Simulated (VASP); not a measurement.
Computed with PBEsol GGA, VASP's PBE PAW potentials (set 64) (plane waves; VASP).

VASP ran on this input.

### INCAR
```
ALGO=Normal
EDIFF=1E-6
EDIFFG=-0.02
ENCUT=500
GGA=PS
IBRION=2
ISIF=3
ISMEAR=0
LASPH=T
LCHARG=F
LMAXMIX=4
LREAL=F
LWAVE=F
NELM=100
NSW=40
PREC=Accurate
PSTRESS=300
SIGMA=0.05
SYSTEM=CdS
```

### KPOINTS
```
Automatic
0
gamma
  9 9 9
```

File POSCAR:
```
CdS
1
    0.0000000000     2.6716566063     2.6716566063
    2.6716566063     0.0000000000     2.6716566063
    2.6716566063     2.6716566063    -0.0000000000
Cd S
1 1
Direct
  1.0000000000   1.0000000000   1.0000000000
  0.2500000000   0.2500000000   0.2500000000
```

POTCAR, in this order: Cd S (PBE.64 set). Program: vasp_std.

The resulting files:

File OSZICAR:
```
       N       E                     dE             d eps       ncg     rms          rms(c)
DAV:   1     0.113176614350E+03    0.11318E+03   -0.94571E+03   934   0.128E+03
DAV:   2    -0.228172876510E+01   -0.11546E+03   -0.11024E+03  1045   0.307E+02
DAV:   3    -0.650042977337E+01   -0.42187E+01   -0.42095E+01  1110   0.619E+01
DAV:   4    -0.652676434590E+01   -0.26335E-01   -0.26331E-01  1000   0.495E+00
DAV:   5    -0.652708945748E+01   -0.32511E-03   -0.32511E-03  1100   0.541E-01    0.152E+01
DAV:   6    -0.600251610748E+01    0.52457E+00   -0.10346E+00  1355   0.188E+01    0.109E+01
DAV:   7    -0.597082649123E+01    0.31690E-01   -0.32848E-01   950   0.507E+00    0.383E+00
DAV:   8    -0.596725790777E+01    0.35686E-02   -0.41523E-02   980   0.341E+00    0.513E-01
DAV:   9    -0.596682121346E+01    0.43669E-03   -0.46708E-03  1035   0.129E+00    0.991E-02
DAV:  10    -0.596681613594E+01    0.50775E-05   -0.29073E-04  1015   0.311E-01    0.456E-02
DAV:  11    -0.596683237920E+01   -0.16243E-04   -0.40111E-05   950   0.634E-02    0.152E-02
DAV:  12    -0.596683190330E+01    0.47590E-06   -0.92290E-06  1095   0.594E-02
   1 F= 0.11745552E+01 E0= 0.11745552E+01  d E =0.117456E+01
```

### OUTCAR
```
------------------------ aborting loop because EDIFF is reached ----------------------------------------
  FORCE on cell =-STRESS in cart. coord.  units (eV):
  Direction    XX          YY          ZZ          XY          YZ          ZX
  --------------------------------------------------------------------------------------
  Total        7.1370374      7.1370374      7.1370374      0.0000000      0.0000000      0.0000000
  in kB      299.8172719    299.8172719    299.8172719      0.0000000      0.0000000      0.0000000
  external PRESSURE =      -0.1827281 kB  Pullay stress =     300.0000000 kB
  volume of cell :       38.14
      direct lattice vectors                 reciprocal lattice vectors
     0.000000000  2.671656606  2.671656606    -0.187149800  0.187149800  0.187149800
     2.671656606  0.000000000  2.671656606     0.187149800 -0.187149800  0.187149800
     2.671656606  2.671656606  0.000000000     0.187149800  0.187149800 -0.187149800
  FREE ENERGIE OF THE ION-ELECTRON SYSTEM (eV)
  ---------------------------------------------------
  free  energy   TOTEN  =        -5.9668319033 eV

  energy  without entropy=       -5.9668319033  energy(sigma->0) =       -5.96683190
  enthalpy is  TOTEN    =         1.1745552472 eV   P V=        7.1413871505

 reached required accuracy - stopping structural energy minimisation
```
(Selected blocks of OUTCAR.)

The compound is CdS in the zinc blende structure, a metastable form at ambient pressure, where wurtzite is the usual one. Well below 30 GPa real CdS turns to the rock salt structure, so the compressed zinc blende cell here is hypothetical. It was relaxed first under an external pressure of 30 GPa.
